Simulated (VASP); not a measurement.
# MoS2: band edges, masses and strain, part 3 of 3

Wanted: where the band edges of MoS2 lie, how heavy the carriers are and how strain moves the gap. The cell is generated by rule, not measured, and may not be a known phase.

VASP 6.6.1, plane waves and PAW; the level of theory is named at each step.

Still holding for the runs below: This run has no spin polarisation, although Mo can carry a moment. The k-mesh is coarse for a metal.

So far. Step 3 (Bands on a dense mesh): At -7.0 GPa the cell is away from the equilibrium volume of this level: left free, it would shrink. Step 5 (Orbitals for bands with HSE06): The run ends at a pressure of -7.50 GPa.

The structure was built from a prototype and need not be the compound's stable phase.

**6. Bands with HSE06**

This step: HSE06, no spin polarisation; plane waves and PAW (Mo_sv, S); invented cell (VASP 6.6.1).

A quarter of screened exact exchange corrects much of the semilocal gap error; its cost forces a coarser mesh.

The input, INCAR:

```
SYSTEM = MoS2
PREC = Accurate
ENCUT = 400
EDIFF = 1E-06
NELM = 100
ISMEAR = 0
SIGMA = 0.02
LREAL = .FALSE.
ALGO = Normal
LHFCALC = .TRUE.
AEXX = 0.25
GGA = PE
HFSCREEN = 0.2
LASPH = .TRUE.
NBANDS = 19
PRECFOCK = Fast
LORBIT = 11
LWAVE = .FALSE.
LCHARG = .FALSE.
KPAR = 4
ISIF = 2
```

The input, POSCAR:

```
MoS2
1.0
    0.0000000000      2.9902100000      2.9902100000
    2.9902100000      0.0000000000      2.9902100000
    2.9902100000      2.9902100000      0.0000000000
Mo S
1 2
Direct
    0.0000000000      0.0000000000      0.0000000000
    0.2500000000      0.2500000000      0.2500000000
    0.7500000000      0.7500000000      0.7500000000
```

The input, KPOINTS:

```
Automatic mesh
0
Gamma
4 4 4
0 0 0
```

The input, KPOINTS_OPT:

```
Line mode
8
Line-mode
Reciprocal
  0.00000000   0.00000000   0.00000000 GAMMA
  0.50000000   0.00000000   0.50000000 X

  0.50000000   0.00000000   0.50000000 X
  0.50000000   0.25000000   0.75000000 W

  0.50000000   0.25000000   0.75000000 W
  0.37500000   0.37500000   0.75000000 K

  0.37500000   0.37500000   0.75000000 K
  0.00000000   0.00000000   0.00000000 GAMMA

  0.00000000   0.00000000   0.00000000 GAMMA
  0.50000000   0.50000000   0.50000000 L

  0.50000000   0.50000000   0.50000000 L
  0.62500000   0.25000000   0.62500000 U

  0.62500000   0.25000000   0.62500000 U
  0.50000000   0.25000000   0.75000000 W

  0.50000000   0.25000000   0.75000000 W
  0.50000000   0.50000000   0.50000000 L

  0.50000000   0.50000000   0.50000000 L
  0.37500000   0.37500000   0.75000000 K

  0.62500000   0.25000000   0.62500000 U
  0.50000000   0.00000000   0.50000000 X
```

The projector-augmented-wave data sets are Mo_sv and S (PBE family, release 64).

The WAVECAR or CHGCAR of an earlier step is read.

The run is started by

```bash
mpirun -np 4 vasp_std
```

Output:

```text
[banner, memory and clock lines left out]
running    4 mpi-ranks, on    1 nodes
 distrk:  each k-point on    1 cores,    4 groups
 distr:  one band on    1 cores,    1 groups

 POSCAR found type information on POSCAR MoS
 POSCAR found :  2 types and       3 ions
 LDA part: xc-table for (Slater+PW92), standard interpolation
 found WAVECAR, reading the header
 POSCAR, INCAR and KPOINTS ok, starting setup
 FFT: planning ... GRIDC
 FFT: planning ... GRID_SOFT
 FFT: planning ... GRID
 reading WAVECAR
 the WAVECAR file was read successfully
 initial charge from wavefunction
 entering main loop
       N       E                     dE             d eps       ncg     rms          rms(c)
DAV:   1    -0.233709313790E+02   -0.23371E+02   -0.75371E-01   318   0.525E+00    0.195E+00
DAV:   2    -0.233535817791E+02    0.17350E-01   -0.13317E-01   304   0.260E+00    0.907E-01
DAV:   3    -0.233566277616E+02   -0.30460E-02   -0.56340E-03   325   0.446E-01    0.492E-01
DAV:   4    -0.233554171938E+02    0.12106E-02   -0.56245E-03   324   0.378E-01    0.272E-01
DAV:   5    -0.233554746062E+02   -0.57412E-04   -0.41301E-04   316   0.157E-01    0.141E-01
DAV:   6    -0.233554383910E+02    0.36215E-04   -0.24749E-04   327   0.927E-02    0.691E-02
DAV:   7    -0.233554356333E+02    0.27577E-05   -0.11401E-05   322   0.318E-02    0.407E-02
DAV:   8    -0.233554346759E+02    0.95738E-06   -0.90434E-06   325   0.184E-02
   1 F= -.23355435E+02 E0= -.23354307E+02  d E =-.225625E-02
 Start KPOINTS_OPT (optional k-point list driver)
k-point batch [1-8\80]
       N       E                     dE             ncg
DAV:   1    -0.643186198352E+03   -0.41277E+04      312
DAV:   2    -0.208711315580E+04   -0.14439E+04      360
DAV:   3    -0.218157143912E+04   -0.94458E+02      369
DAV:   4    -0.218498011115E+04   -0.34087E+01      393
DAV:   5    -0.218507091613E+04   -0.90805E-01      374
DAV:   6    -0.218507351146E+04   -0.25953E-02      384
DAV:   7    -0.218507354949E+04   -0.38029E-04      363
DAV:   8    -0.218507355094E+04   -0.14449E-05      326
DAV:   9    -0.218507355099E+04   -0.56655E-07      243
[...]
k-point batch [73-80\80]
       N       E                     dE             ncg
DAV:   1    -0.673119575900E+03   -0.69004E+04      320
DAV:   2    -0.209899386263E+04   -0.14259E+04      360
DAV:   3    -0.218994880053E+04   -0.90955E+02      350
DAV:   4    -0.219281239225E+04   -0.28636E+01      382
DAV:   5    -0.219284685936E+04   -0.34467E-01      374
DAV:   6    -0.219284741812E+04   -0.55875E-03      393
DAV:   7    -0.219284742600E+04   -0.78839E-05      376
DAV:   8    -0.219284742614E+04   -0.13348E-06      275
```

Run time: 9.7 min. Hardware: 4 MPI ranks of AMD EPYC 7R43, shared host; peak memory 0.96 GiB; 39 min of CPU time.

Parts of OUTCAR (step 6):

```text
   k-points           NKPTS =      8   k-points in BZ     NKDIM =     64   number of bands    NBANDS=     19

   NELECT =      26.0000    total number of electrons

  exchange ACFDT corr.  =         0.00000000  see jH, gK, PRB 81, 115126

 E-fermi :   7.4585

 k-point     1 :       0.0000    0.0000    0.0000
  band No.  band energies     occupation
    ...
     10       6.3408      2.00000
     11       6.3408      2.00000
     12       6.5889      2.00000
     13       6.5889      2.00000
     14       6.5889      2.00000
     15      12.1411      0.00000
     16      12.1411      0.00000
     17      12.1411      0.00000
     18      13.1566      0.00000
     19      13.1566      0.00000

  Total       -3.9587260     -3.9587260     -3.9587260     -0.0000000      0.0000000      0.0000000
  in kB     -118.6126358   -118.6126358   -118.6126358     -0.0000000      0.0000000      0.0000000
  external PRESSURE =    -118.6126358 kB  Pullay stress =       0.0000000 kB

 POSITION                                       TOTAL-FORCE (eV/Angst)
 -----------------------------------------------------------------------------------
      0.00000      0.00000      0.00000         0.000000      0.000000     -0.000000
      1.49510      1.49510      1.49510        -0.000000     -0.000000     -0.000000
      4.48531      4.48531      4.48531        -0.000000      0.000000      0.000000
 -----------------------------------------------------------------------------------
    total drift:                               -0.000000      0.000001     -0.000000

  FREE ENERGIE OF THE ION-ELECTRON SYSTEM (eV)
  ---------------------------------------------------
  free  energy   TOTEN  =       -23.3554346759 eV

  energy  without entropy=      -23.3531784240  energy(sigma->0) =      -23.35430655

[... 7 parts as in an earlier step ...]

[... 9 further parts left out ...]
```

The k-mesh is coarse for exact exchange; levels may shift by about 0.1 eV on a finer one. The PAW data sets were made with PBE, which is usual practice but a small mismatch for other functionals.

This step gave:

| Quantity | Value |
| --- | --- |
| SCF cycles | 8 |
| free energy (TOTEN) | -23.36 eV |
| energy at zero smearing | -23.35 eV |
| Fermi energy | 7.458 eV |
| pressure | -11.86 GPa |

Electronic bands along the path, in eV, zero at the Fermi level; # counts the bands kept:

```csv
point,#4,#5,#6,#7,#8,#9,#10,#11
Γ,-1.12,-1.12,-0.87,-0.87,-0.87,4.68,4.68,4.68
0.57 of the way,-3.05,-1.74,-1.74,-0.59,-0.16,3.21,3.21,4.12
X,-2.83,-2.83,-0.68,-0.18,0.75,2.06,3.86,3.86
0.57 of the way,-3.34,-2.78,-0.35,0.06,0.52,2.12,3.00,4.16
W,-4.22,-2.75,-0.28,0.36,0.38,2.37,2.37,4.34
0.43 of the way,-3.81,-2.71,-0.26,0.20,0.24,2.23,2.78,4.19
K,-3.59,-2.65,-0.18,-0.01,0.02,2.19,3.37,3.73
0.57 of the way,-3.52,-3.46,-1.23,-0.65,0.61,2.63,3.16,4.32
Γ,-1.12,-1.12,-0.87,-0.87,-0.87,4.68,4.68,4.68
0.57 of the way,-3.05,-2.98,-2.98,0.04,0.04,2.10,4.05,4.05
L,-3.44,-3.42,-3.42,-0.54,-0.54,1.96,4.35,4.35
0.43 of the way,-3.64,-2.77,-2.29,-0.26,-0.25,2.14,3.86,4.07
U,-3.59,-2.65,-0.18,-0.01,0.02,2.19,3.37,3.73
0.43 of the way,-3.72,-2.68,-0.24,0.12,0.16,2.21,2.95,4.08
W,-4.22,-2.75,-0.28,0.36,0.38,2.37,2.37,4.34
0.43 of the way,-3.95,-2.58,-1.27,-0.17,0.04,2.32,3.34,3.99
L,-3.44,-3.42,-3.42,-0.54,-0.54,1.96,4.35,4.35
0.57 of the way,-3.74,-2.64,-1.67,-0.16,-0.10,2.27,3.61,3.92
K,-3.59,-2.65,-0.18,-0.01,0.02,2.19,3.37,3.73
jump to U,-3.59,-2.65,-0.18,-0.01,0.02,2.19,3.37,3.73
0.57 of the way,-2.98,-2.80,-0.52,-0.14,0.65,2.08,3.68,3.81
X,-2.83,-2.83,-0.68,-0.18,0.75,2.06,3.86,3.86
```

Of the projections kept (Mo, S), the largest for each band there; the rest of the weight can lie on other orbitals:

```csv
point,#4,#5,#6,#7,#8,#9,#10,#11
Γ,Mo 1.00,Mo 1.00,S 0.96,S 0.96,S 0.96,Mo 0.78,Mo 0.78,Mo 0.78
X,Mo 0.59,Mo 0.59,Mo 0.96,Mo 1.00,S 1.00,Mo 0.88,Mo 0.52,Mo 0.52
W,S 0.68,Mo 0.61,Mo 0.99,Mo 0.90,S 1.00,Mo 0.80,Mo 0.80,S 0.51
K,Mo 0.54,Mo 0.50,Mo 0.94,S 0.92,Mo 0.96,Mo 0.86,Mo 0.56,Mo 0.63
Γ,Mo 1.00,Mo 1.00,S 0.96,S 0.96,S 0.96,Mo 0.78,Mo 0.78,Mo 0.78
L,S 0.97,S 0.92,S 0.92,Mo 0.99,Mo 0.99,Mo 0.85,Mo 0.74,Mo 0.74
```

**7. Summary of results**

| Property | Result |
| --- | --- |
| gap, PBE | none |
| gap with spin-orbit coupling | none |
| gap, HSE06 without spin-orbit coupling | none |

In words: At this level the bands overlap or touch. Masses were not obtained, since there is no gap at this level. The strain response was not obtained, since there is no gap at this level.

[Lines on the potential files, build, host, timing and source positions are cut from VASP's logs without a mark.]

[Logs are printed without paths, hosts, clocks, repeated set-up lines and the standing remarks that a program may print on its own settings, such as how far it seeks lower states.]

[Hosts, paths, dates, database ids (printed as entryN), source tags and the programs' standing remarks are cut or masked in the printed files.]

[In band tables of VASP the shares of atoms and orbitals are scaled to a sum of 1 inside the atoms' spheres.]
